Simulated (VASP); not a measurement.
Level of theory: PBE GGA with D3 dispersion (Becke-Johnson damping), VASP's PBE PAW potentials (set 64) (plane waves; VASP).

VASP ran on this input.

### POSCAR
```
Ba2N
1
    2.0067177547     1.1585789200     7.4578243196
   -2.0067177547     1.1585789200     7.4578243196
    0.0000000000    -2.3171578400     7.4578243196
Ba N
2 1
Direct
  0.2659787478   0.2659787478   0.2659787478
  0.7340212522   0.7340212522   0.7340212522
  0.0000000000   0.0000000000   0.0000000000
```

INCAR:
```
! general
SYSTEM  = Ba2N
PREC    = Accurate
ENCUT   = 520
LREAL   = .False.
LASPH   = .True.

! electronic loop
EDIFF   = 1E-7
NELM    = 100
ALGO    = Normal
LMAXMIX = 4

! smearing
ISMEAR  = -5

! functional
GGA     = PE
IVDW    = 12

! ions
ISIF    = 2

! output
LWAVE   = .False.
LCHARG  = .True.
LORBIT  = 11
NEDOS   = 601

! other
LEFG    = .True.
```

File KPOINTS:
```
Automatic mesh
0
Gamma
10 10 10
0 0 0
```

POTCAR, in this order: Ba_sv N (PBE.64 set). Program: vasp_std.

The resulting files:

### OSZICAR
```
       N       E                     dE             d eps       ncg     rms          rms(c)
DAV:   1     0.176828623159E+03    0.17683E+03   -0.10931E+04  3712   0.131E+03
DAV:   2    -0.649501531590E+01   -0.18332E+03   -0.18184E+03  5232   0.253E+02
DAV:   3    -0.190062132197E+02   -0.12511E+02   -0.12456E+02  4800   0.745E+01
DAV:   4    -0.193836543059E+02   -0.37744E+00   -0.37678E+00  6176   0.107E+01
DAV:   5    -0.193864069579E+02   -0.27527E-02   -0.27513E-02  4928   0.937E-01    0.122E+01
DAV:   6    -0.141249496261E+02    0.52615E+01   -0.62580E+01  4640   0.323E+01    0.837E+00
DAV:   7    -0.134411530238E+02    0.68380E+00   -0.82874E+00  4024   0.125E+01    0.307E+00
DAV:   8    -0.133189768919E+02    0.12218E+00   -0.97151E-01  4448   0.522E+00    0.106E+00
DAV:   9    -0.133226621991E+02   -0.36853E-02   -0.34043E-02  4992   0.127E+00    0.547E-01
DAV:  10    -0.133260793013E+02   -0.34171E-02   -0.39341E-02  4672   0.998E-01    0.237E-01
DAV:  11    -0.133254852748E+02    0.59403E-03   -0.19136E-02  4576   0.549E-01    0.870E-02
DAV:  12    -0.133253431470E+02    0.14213E-03   -0.26094E-03  4608   0.227E-01    0.250E-02
DAV:  13    -0.133253397594E+02    0.33876E-05   -0.17658E-04  5016   0.717E-02    0.728E-03
DAV:  14    -0.133253462569E+02   -0.64975E-05   -0.14499E-05  4992   0.201E-02    0.667E-03
DAV:  15    -0.133253420759E+02    0.41810E-05   -0.17228E-05  4728   0.162E-02    0.320E-03
DAV:  16    -0.133253429378E+02   -0.86187E-06   -0.24390E-06  4520   0.608E-03    0.283E-04
DAV:  17    -0.133253429880E+02   -0.50202E-07   -0.58985E-08  3088   0.163E-03
   1 F= -.13969161E+02 E0= -.13969161E+02  d E =0.000000E+00
```

**OUTCAR**
```
------------------------ aborting loop because EDIFF is reached ----------------------------------------
 Edisp (eV)   -0.64382
  FORCE on cell =-STRESS in cart. coord.  units (eV):
  Direction    XX          YY          ZZ          XY          YZ          ZX
  --------------------------------------------------------------------------------------
  Total      -0.04396    -0.04396    -0.01254     0.00000     0.00000     0.00000
  in kB      -0.67702    -0.67702    -0.19315     0.00000     0.00000     0.00000
  external pressure =       -0.52 kB  Pullay stress =        0.00 kB
  volume of cell :      104.03
      direct lattice vectors                 reciprocal lattice vectors
     2.006717755  1.158578920  7.457824320     0.249163092  0.143854392  0.044695788
    -2.006717755  1.158578920  7.457824320    -0.249163092  0.143854392  0.044695788
     0.000000000 -2.317157840  7.457824320     0.000000000 -0.287708785  0.044695788
 POSITION                                       TOTAL-FORCE (eV/Angst)
 -----------------------------------------------------------------------------------
      0.00000      0.00000      5.95087         0.000000      0.000000     -0.000661
      0.00000      0.00000     16.42260         0.000000     -0.000000      0.000661
      0.00000      0.00000      0.00000         0.000000     -0.000000      0.000000
 -----------------------------------------------------------------------------------
    total drift:                                0.000000      0.000000      0.000000
  FREE ENERGIE OF THE ION-ELECTRON SYSTEM (eV)
  ---------------------------------------------------
  free  energy   TOTEN  =       -13.9691612330 eV

  energy  without entropy=      -13.9691612330  energy(sigma->0) =      -13.96916123

 total charge

# of ion       s       p       d       tot
------------------------------------------
    1        2.040   5.563   0.413   8.017
    2        2.040   5.563   0.413   8.017
    3        1.263   2.287   0.000   3.550
--------------------------------------------------
tot          5.344  13.414   0.827  19.584

 Electric field gradients after diagonalization (V/A^2)
 (convention: |V_zz| > |V_xx| > |V_yy|)
----------------------------------------------------------------------
 ion       V_xx      V_yy      V_zz     asymmetry (V_yy - V_xx)/ V_zz
----------------------------------------------------------------------
   1      35.211    35.209   -70.420       0.000
   2      35.211    35.209   -70.420       0.000
   3      -1.742    -1.742     3.485       0.000
```
(Selected blocks of OUTCAR.)

The structure comes from a measured Ba2N entry (R-3m) of the Crystallography Open Database, whose conditions weren't checked. It was relaxed first. The electron count is odd and the run is not spin-polarised, which forces a metal.
